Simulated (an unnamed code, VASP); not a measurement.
**One calculation of TaTl, two programs**

```
CELL_PARAMETERS angstrom
3.62212 0.00000 0.00000
0.00000 3.62212 0.00000
0.00000 0.00000 3.62212
ATOMIC_POSITIONS crystal
Ta 0.00000 0.00000 0.00000
Tl 0.50000 0.50000 0.50000
```

The cell was built by a generator and needn't be a form met in nature.

Alike in both runs: task relaxation of cell and atoms; functional LDA; k mesh 5 × 5 × 5; occupations fermi-dirac, width 0.05 eV; spin-orbit coupling, no magnetisation.

|  | VASP | unnamed code |
| --- | --- | --- |
| version | VASP 6.6.1 | unnamed code |
| potentials or method | VASP PAW LDA potentials, release 64 (Ta_pv, Tl_d) | unnamed-code PAW |
| plane-wave cutoff (eV) | 600 | 420 |
| valence electrons in the cell | 24 | 26 |

|  | VASP | unnamed code | unnamed code less VASP |
| --- | --- | --- | --- |
| gap on the k mesh at the Fermi level, each at its own relaxed structure (eV) | none | none | - |
| relaxed volume (Å³/atom) | 19.15 | 19.01 | -0.145 |
| relaxed cell length with the largest relative difference (Å) | 3.371 | 3.362 | -0.0085 |
| energy change over the relaxation (meV/atom) | -348 | -375 | -26.6 |

A gap of «none» marks a metal or a gap that the smearing closes. The two sets of potentials don't hold the same shells in valence.

Caveats: the volume moved by over 15 %; the plane-wave basis is chosen anew once the cell has moved, so the energies of steps on either side of that aren't comparable (unnamed code); the PAW data sets come from PBE, with cores solved anew for the run's functional, which leaves a small shift of forces and pressure (unnamed code).

How long it took:

- unnamed code: 22 s of wall time on 2 threads of an AMD EPYC 7571, started by `dft run input.yaml --threads 2 --pin off --max-ram 5632MiB --backend cpu --events-out ev --progress --plain --runs-dir out`.

Each time is that of a single run on a host shared with other jobs, which can slow it. The unnamed code's time covers its whole relaxation, of 6 steps. The unnamed code was a development build. These times show the scale of the cost.
